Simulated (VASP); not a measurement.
Here is the system:

```
CELL_PARAMETERS angstrom
      4.28157     2.14079     2.14079
      2.14079     4.28157     2.14079
      2.14079     2.14079     4.28157
ATOMIC_POSITIONS crystal
  Ni 0.00000 0.00000 0.00000
  Ni 0.50000 0.50000 0.50000
  O  0.25000 0.25000 0.25000
  O  0.75000 0.75000 0.75000
```
Starting moments (μB, in the order of the record's atoms Ni Ni O O): 2.0 -2.0 0.0 0.0.

All values below come from PBE GGA, VASP's PBE PAW potentials (set 64) (plane waves; VASP 6.6.1). Run with 400 eV cut-off, 7×7×7 Γ-centred mesh, Fermi-Dirac smearing of 0.050 eV, potentials Ni O.

At this cut-off the stress carries a Pulay error, which pulls relaxed volumes low. Energy and stress use the plane-wave basis of the starting cell.

Question: The ions, cell shape and volume are relaxed. Predict the relaxed structure.

Answer: 
```
CELL_PARAMETERS angstrom
      4.16008     2.07215     2.07215
      2.07215     4.16008     2.07215
      2.07215     2.07215     4.16008
ATOMIC_POSITIONS crystal
  Ni 0.00000 0.00000 0.00000
  Ni 0.50000 0.50000 0.50000
  O  0.25000 0.25000 0.25000
  O  0.75000 0.75000 0.75000
```
Space group Fm-3m (225), at a tolerance of 0.03 Å. The cell ends with 0.00 μB, on the sites 1.34 -1.34 0.00 0.00 μB.

Question: How do energy and volume change from the first to the last step?

Answer: The energy (σ→0) changes by -41.0 meV/atom and the volume by -7.8 %, in 8 ionic steps.

```tsv
step	E(σ→0) (eV)	max force (eV/Å)	pressure (GPa)	volume (Å³)
1	-23.4355	0.000	-16.27	39.24
2	-23.4755	0.000	17.86	33.85
3	-23.5995	0.000	-0.16	36.23
4	-23.5995	0.000	0.16	36.17
5	-23.5996	0.000	0.23	36.17
6	-23.5997	0.000	0.23	36.17
7	-23.5997	0.000	-0.26	36.26
8	-23.5997	0.000	-0.01	36.20
```

The structure is a typed NiO crystal. This run relaxes it. Symmetry was kept, so distortions that lower it aren't found. The run is one of a series of settings (EDIFFG = -0.01, IBRION = 2, ISIF = 3, NSW = 50 against the base run), some of them coarse on purpose.
